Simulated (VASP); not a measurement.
Given:

```yaml
crystal:
  lattice:
    - [-1.57639, 1.57639, 1.57639]
    - [1.57639, -1.57639, 1.57639]
    - [1.57639, 1.57639, -1.57639]
  atoms:
    - { symbol: Mo, position: [0.00000, 0.00000, 0.00000] }
```

The numbers are results of r2SCAN meta-GGA, VASP's PBE PAW potentials (set 64) (plane waves; VASP), not measurements. Numerical set-up: 480 eV cut-off, 20×20×20 Γ-centred mesh, first-order Methfessel-Paxton smearing of 0.10 eV, potentials Mo_sv.

Stress in GPa, positive for a compressed cell; the cube axes lie along x, y and z, and the ions stay on their sites.

| strain | σxx | σyy | σzz |
|---|---|---|---|
| none | 0.59 | 0.59 | 0.59 |
| εzz = +0.5 % | -0.22 | -0.22 | -1.91 |
| εzz = -0.5 % | 1.42 | 1.42 | 3.18 |
| εzz = +1.0 % | -1.01 | -1.01 | -4.33 |
| εzz = -1.0 % | 2.27 | 2.27 | 5.84 |
| εzz = +1.5 % | -1.78 | -1.78 | -6.66 |
| εzz = -1.5 % | 3.13 | 3.13 | 8.56 |
| εzz = +2.0 % | -2.53 | -2.53 | -8.90 |
| εzz = -2.0 % | 4.04 | 4.04 | 11.34 |

Task: Fit C11 and C12 to these rows, and predict the stress for εzz = -2.5 %.

Result: Least squares on Δσ_i = −C11 ε_i − C12 (ε_j + ε_k) over all components shown gives C11 = 507 GPa and C12 = 164 GPa, and so σxx, σyy, σzz = 4.69, 4.69, 13.26 GPa. The run gave 4.97, 4.97, 14.18 GPa; the difference holds the non-linear terms and numerical noise.

Left out are shears, moved atoms, failed runs and, from the fit, strains over 2.5 %.

The compound is Mo in the bcc structure.
